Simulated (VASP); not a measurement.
A convergence study with VASP on RuO2 (rutile): a few settings are varied, all else stays as given below, so the limit is that of these other settings.

```yaml
crystal:
  lattice:
    - [4.49000, 0.00000, 0.00000]
    - [0.00000, 4.49000, 0.00000]
    - [0.00000, 0.00000, 3.11000]
  atoms:
    - { symbol: Ru, position: [0.00000, 0.00000, 0.00000] }
    - { symbol: Ru, position: [0.50000, 0.50000, 0.50000] }
    - { symbol: O, position: [0.30600, 0.30600, 0.00000] }
    - { symbol: O, position: [0.80600, 0.19400, 0.50000] }
    - { symbol: O, position: [0.19400, 0.80600, 0.50000] }
    - { symbol: O, position: [0.69400, 0.69400, 0.00000] }
```

Method: PBE GGA, VASP's PBE PAW potentials (set 64) (plane waves; VASP). The last row used: 700 eV cut-off, 12×12×17 Γ-centred mesh, second-order Methfessel-Paxton smearing of 0.40 eV, potentials Ru_pv O.

```json
[
 {"setting": "ISMEAR = -1, SIGMA = 0.01, 4×4×5 mesh", "E (eV/atom)": "-7.4326", "pressure (GPa)": "4.53", "largest force (eV/Å)": "0.004", "irreducible k-points": "18"},
 {"setting": "ISMEAR = -1, SIGMA = 0.2, 4×4×5 mesh", "E (eV/atom)": "-7.4294", "pressure (GPa)": "5.47", "largest force (eV/Å)": "0.022", "irreducible k-points": "18"},
 {"setting": "ISMEAR = 0, SIGMA = 0.01, 4×4×5 mesh", "E (eV/atom)": "-7.4325", "pressure (GPa)": "4.53", "largest force (eV/Å)": "0.004", "irreducible k-points": "18"},
 {"setting": "ISMEAR = 0, SIGMA = 0.2, 4×4×5 mesh", "E (eV/atom)": "-7.4324", "pressure (GPa)": "4.69", "largest force (eV/Å)": "0.014", "irreducible k-points": "18"},
 {"setting": "ISMEAR = 1, SIGMA = 0.01, 4×4×5 mesh", "E (eV/atom)": "-7.4325", "pressure (GPa)": "4.53", "largest force (eV/Å)": "0.004", "irreducible k-points": "18"},
 {"setting": "ISMEAR = 1, SIGMA = 0.2, 4×4×5 mesh", "E (eV/atom)": "-7.4327", "pressure (GPa)": "4.55", "largest force (eV/Å)": "0.003", "irreducible k-points": "18"},
 {"setting": "ISMEAR = 2, SIGMA = 0.01, 4×4×5 mesh", "E (eV/atom)": "-7.4325", "pressure (GPa)": "4.53", "largest force (eV/Å)": "0.004", "irreducible k-points": "18"},
 {"setting": "ISMEAR = 2, SIGMA = 0.2, 4×4×5 mesh", "E (eV/atom)": "-7.4322", "pressure (GPa)": "4.57", "largest force (eV/Å)": "0.018", "irreducible k-points": "18"},
 {"setting": "ISMEAR = -1, SIGMA = 0.05, 8×8×11 mesh", "E (eV/atom)": "-7.4315", "pressure (GPa)": "4.68", "largest force (eV/Å)": "0.044", "irreducible k-points": "90"},
 {"setting": "ISMEAR = -1, SIGMA = 0.2, 8×8×11 mesh", "E (eV/atom)": "(withheld)", "pressure (GPa)": "(withheld)", "largest force (eV/Å)": "0.022", "irreducible k-points": "90"},
 {"setting": "ISMEAR = 0, SIGMA = 0.05, 8×8×11 mesh", "E (eV/atom)": "-7.4312", "pressure (GPa)": "4.66", "largest force (eV/Å)": "0.051", "irreducible k-points": "90"},
 {"setting": "ISMEAR = 0, SIGMA = 0.2, 8×8×11 mesh", "E (eV/atom)": "-7.4318", "pressure (GPa)": "4.73", "largest force (eV/Å)": "0.039", "irreducible k-points": "90"},
 {"setting": "ISMEAR = 1, SIGMA = 0.05, 8×8×11 mesh", "E (eV/atom)": "-7.4312", "pressure (GPa)": "4.66", "largest force (eV/Å)": "0.054", "irreducible k-points": "90"},
 {"setting": "ISMEAR = 1, SIGMA = 0.2, 8×8×11 mesh", "E (eV/atom)": "-7.4318", "pressure (GPa)": "4.62", "largest force (eV/Å)": "0.046", "irreducible k-points": "90"},
 {"setting": "ISMEAR = 2, SIGMA = 0.05, 8×8×11 mesh", "E (eV/atom)": "-7.4312", "pressure (GPa)": "(withheld)", "largest force (eV/Å)": "(withheld)", "irreducible k-points": "90"},
 {"setting": "ISMEAR = 2, SIGMA = 0.2, 8×8×11 mesh", "E (eV/atom)": "-7.4316", "pressure (GPa)": "4.65", "largest force (eV/Å)": "0.047", "irreducible k-points": "90"},
 {"setting": "ISMEAR = -1, SIGMA = 0.05, 12×12×17 mesh", "E (eV/atom)": "-7.4319", "pressure (GPa)": "4.68", "largest force (eV/Å)": "0.043", "irreducible k-points": "252"},
 {"setting": "ISMEAR = -1, SIGMA = 0.4, 12×12×17 mesh", "E (eV/atom)": "-7.4384", "pressure (GPa)": "7.63", "largest force (eV/Å)": "0.002", "irreducible k-points": "252"},
 {"setting": "ISMEAR = 0, SIGMA = 0.05, 12×12×17 mesh", "E (eV/atom)": "-7.4318", "pressure (GPa)": "4.64", "largest force (eV/Å)": "0.050", "irreducible k-points": "252"},
 {"setting": "ISMEAR = 0, SIGMA = 0.4, 12×12×17 mesh", "E (eV/atom)": "-7.4306", "pressure (GPa)": "5.09", "largest force (eV/Å)": "0.025", "irreducible k-points": "252"},
 {"setting": "ISMEAR = 1, SIGMA = 0.05, 12×12×17 mesh", "E (eV/atom)": "-7.4318", "pressure (GPa)": "4.64", "largest force (eV/Å)": "0.053", "irreducible k-points": "252"},
 {"setting": "ISMEAR = 1, SIGMA = 0.4, 12×12×17 mesh", "E (eV/atom)": "-7.4317", "pressure (GPa)": "4.51", "largest force (eV/Å)": "0.027", "irreducible k-points": "252"},
 {"setting": "ISMEAR = 2, SIGMA = 0.05, 12×12×17 mesh", "E (eV/atom)": "-7.4318", "pressure (GPa)": "4.64", "largest force (eV/Å)": "0.054", "irreducible k-points": "252"},
 {"setting": "ISMEAR = 2, SIGMA = 0.4, 12×12×17 mesh", "E (eV/atom)": "-7.4323", "pressure (GPa)": "4.55", "largest force (eV/Å)": "0.033", "irreducible k-points": "252"}
]
```

Fill in the missing entries.

- ISMEAR = -1, SIGMA = 0.2, 8×8×11 mesh, E (eV/atom): -7.4300
- ISMEAR = -1, SIGMA = 0.2, 8×8×11 mesh, pressure (GPa): 5.45
- ISMEAR = 2, SIGMA = 0.05, 8×8×11 mesh, pressure (GPa): 4.67
- ISMEAR = 2, SIGMA = 0.05, 8×8×11 mesh, largest force (eV/Å): 0.055

Left out are rungs that failed or repeat a setting and relaxations that didn't move; long series are thinned to 24 rows.

The compound is RuO2 in the rutile structure. The cell was not relaxed at this level.
